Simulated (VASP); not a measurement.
Output of a VASP run:

File OUTCAR:
```
 ion  position               nearest neighbor table
   1  0.000  0.000  0.000-
  LATTYP: Found a body centered orthorhombic cell.
 ALAT       =     2.4714156796
 B/A-ratio  =     1.0100502512
 C/A-ratio  =     1.4213201632
 Subroutine PRICEL returns:
 Original cell was already a primitive cell.
 Subroutine GETGRP returns: Found  8 space group operations
The static configuration has the point symmetry D_2h.
The dynamic configuration has the point symmetry D_2h.
The overall configuration has the point symmetry D_2h.
 Subroutine INISYM returns: Found  8 space group operations
 Subroutine IBZKPT returns following result:
 Found    621 irreducible k-points:

 Following reciprocal coordinates:
            Coordinates               Weight
  0.000000  0.000000  0.000000      1.000000
  0.062500  0.000000 -0.000000      4.000000
  0.125000  0.000000 -0.000000      4.000000
  0.187500  0.000000 -0.000000      4.000000
  0.250000  0.000000 -0.000000      4.000000
  0.312500  0.000000  0.000000      4.000000
  0.375000  0.000000 -0.000000      4.000000
  0.437500  0.000000  0.000000      4.000000
  0.500000  0.000000 -0.000000      2.000000
  0.000000  0.062500  0.000000      4.000000
  0.062500  0.062500 -0.000000      4.000000
  0.125000  0.062500  0.000000      8.000000
  0.187500  0.062500 -0.000000      8.000000
  0.250000  0.062500 -0.000000      8.000000
  0.312500  0.062500  0.000000      8.000000
  0.375000  0.062500  0.000000      8.000000
  0.437500  0.062500 -0.000000      8.000000
  0.500000  0.062500 -0.000000      8.000000
 -0.437500  0.062500 -0.000000      8.000000
 -0.375000  0.062500  0.000000      8.000000
 -0.312500  0.062500 -0.000000      8.000000
 -0.250000  0.062500  0.000000      8.000000
 -0.187500  0.062500  0.000000      8.000000
 -0.125000  0.062500 -0.000000      8.000000
 -0.062500  0.062500  0.000000      8.000000
  0.000000  0.125000  0.000000      4.000000
  0.062500  0.125000  0.000000      8.000000
  0.125000  0.125000 -0.000000      4.000000
  0.187500  0.125000 -0.000000      8.000000
  0.250000  0.125000  0.000000      8.000000
  0.312500  0.125000  0.000000      8.000000
  0.375000  0.125000 -0.000000      8.000000
  0.437500  0.125000 -0.000000      8.000000
  0.500000  0.125000 -0.000000      8.000000
 -0.437500  0.125000  0.000000      8.000000
 -0.375000  0.125000  0.000000      8.000000
 -0.312500  0.125000  0.000000      8.000000
 -0.250000  0.125000 -0.000000      8.000000
 -0.187500  0.125000 -0.000000      8.000000
 -0.125000  0.125000  0.000000      8.000000
   k-points           NKPTS =    621   k-points in BZ     NKDIM =    621   number of bands    NBANDS=      9
   number of dos      NEDOS =    301   number of ions     NIONS =      1
   total plane-waves  NPLWV =   5832
   dimension x,y,z NGX =    18 NGY =   18 NGZ =   18
   dimension x,y,z NGXF=    36 NGYF=   36 NGZF=   36
   ions per type =               1
   PREC   = accura    normal or accurate (medium, high low for compatibility)
   ISTART =      0    job   : 0-new  1-cont  2-samecut
   ICHARG =      2    charge: 1-file 2-atom 10-const
   ISPIN  =      2    spin polarized calculation?
   LNONCOLLINEAR =      F non collinear calculations
   LSORBIT =      F    spin-orbit coupling
   INIWAV =      1    electr: 0-lowe 1-rand  2-diag
   ENCUT  =  480.0 eV  35.28 Ry    5.94 a.u.   4.46  4.44  4.44*2*pi/ulx,y,z
   NELM   =    100;   NELMIN=  2; NELMDL= -5     # of ELM steps
   EDIFF  = 0.1E-06   stopping-criterion for ELM
   LREAL  =      F    real-space projection
   NLSPLINE    = F    spline interpolate recip. space projectors
   LMAXMIX     =    4 max onsite mixed and CHGCAR
   VOSKOWN=      0    Vosko Wilk Nusair interpolation
   EDIFFG = 0.1E-05   stopping-criterion for IOM
   NSW    =      0    number of steps for IOM
...
```

### OSZICAR
```
       N       E                     dE             d eps       ncg     rms          rms(c)
DAV:   1     0.214067955444E+02    0.21407E+02   -0.46206E+03 23021   0.135E+03
DAV:   2    -0.609933876114E+01   -0.27506E+02   -0.26474E+02 22560   0.161E+02
DAV:   3    -0.648907422794E+01   -0.38974E+00   -0.38893E+00 25361   0.254E+01
DAV:   4    -0.649274246709E+01   -0.36682E-02   -0.36679E-02 25360   0.215E+00
DAV:   5    -0.649283484101E+01   -0.92374E-04   -0.92372E-04 25297   0.294E-01    0.995E+00
DAV:   6    -0.581468045609E+01    0.67815E+00   -0.16990E+01 23469   0.668E+01    0.594E+00
DAV:   7    -0.548849678359E+01    0.32618E+00   -0.28461E+00 23601   0.257E+01    0.192E+00
DAV:   8    -0.547284619384E+01    0.15651E-01   -0.21267E-02 31983   0.170E+00    0.930E-01
DAV:   9    -0.547053517672E+01    0.23110E-02   -0.17093E-03 33146   0.414E-01    0.251E-01
DAV:  10    -0.547001148194E+01    0.52369E-03   -0.69717E-04 29423   0.228E-01    0.334E-02
DAV:  11    -0.547001512461E+01   -0.36427E-05   -0.24565E-05 28989   0.598E-02    0.316E-02
DAV:  12    -0.547001590940E+01   -0.78479E-06   -0.94064E-07 26898   0.127E-02    0.881E-03
DAV:  13    -0.547001595719E+01   -0.47786E-07   -0.36088E-07 21456   0.700E-03
   1 F= -.54700160E+01 E0= -.54701619E+01  d E =0.437768E-03  mag=     0.5933
```

OUTCAR:
```
------------------------ aborting loop because EDIFF is reached ----------------------------------------
  FORCE on cell =-STRESS in cart. coord.  units (eV):
  Direction    XX          YY          ZZ          XY          YZ          ZX
  --------------------------------------------------------------------------------------
  Total        0.0360483      0.0396033      0.0396033      0.0000000     -0.0886615      0.0000000
  in kB        5.3303154      5.8559855      5.8559855      0.0000000    -13.1100164      0.0000000
  external PRESSURE =       5.6807621 kB  Pullay stress =       0.0000000 kB
  volume of cell :       10.84
      direct lattice vectors                 reciprocal lattice vectors
     0.000000000  1.765118151  1.765118151    -0.284683493  0.283267157  0.283267157
     1.756336469  0.008781682  1.756336469     0.284683493 -0.286114063  0.286114063
     1.756336469  1.756336469  0.008781682     0.284683493  0.286114063 -0.286114063
 POSITION                                       TOTAL-FORCE (eV/Angst)
 -----------------------------------------------------------------------------------
      0.00000      0.00000      0.00000         0.000000     -0.000000     -0.000000
 -----------------------------------------------------------------------------------
    total drift:                                0.000000     -0.000000     -0.000000
  FREE ENERGIE OF THE ION-ELECTRON SYSTEM (eV)
  ---------------------------------------------------
  free  energy   TOTEN  =        -5.4700159572 eV

  energy  without entropy=       -5.4704537256  energy(sigma->0) =       -5.47016188

 total charge

# of ion       s       p       d       tot
------------------------------------------
    1        0.498   0.501   8.318   9.318

 magnetization (x)

# of ion       s       p       d       tot
------------------------------------------
    1       -0.007  -0.025   0.637   0.605
```
(Selected blocks of OUTCAR.)

File POSCAR:
```
Ni
1
    0.0000000000     1.7651181508     1.7651181508
    1.7563364685     0.0087816823     1.7563364685
    1.7563364685     1.7563364685     0.0087816823
Ni
1
Direct
  0.0000000000   0.0000000000   0.0000000000
```

Task: Reconstruct the remaining input files.

Result: Several could match; the one computed here: the input of the run itself, PBE GGA, plane waves, VASP's PBE PAW potentials (set 64).

**INCAR**
```
SYSTEM = Ni
PREC = Accurate
ENCUT = 480
EDIFF = 1E-7
NELM = 100
ALGO = Normal
LREAL = .FALSE.
LASPH = .TRUE.
ISMEAR = 1
SIGMA = 0.1
GGA = PE
LMAXMIX = 4
ISPIN = 2
MAGMOM = 0.6
LORBIT = 10
LWAVE = .FALSE.
LCHARG = .FALSE.
ISIF = 2
```

File KPOINTS:
```
K-points
0
G
16 16 16
0 0 0
```

POTCAR, in this order: Ni (PBE.64 set). Program: vasp_std.

The compound is Ni in the fcc structure. This cell was strained or had an atom moved on purpose.
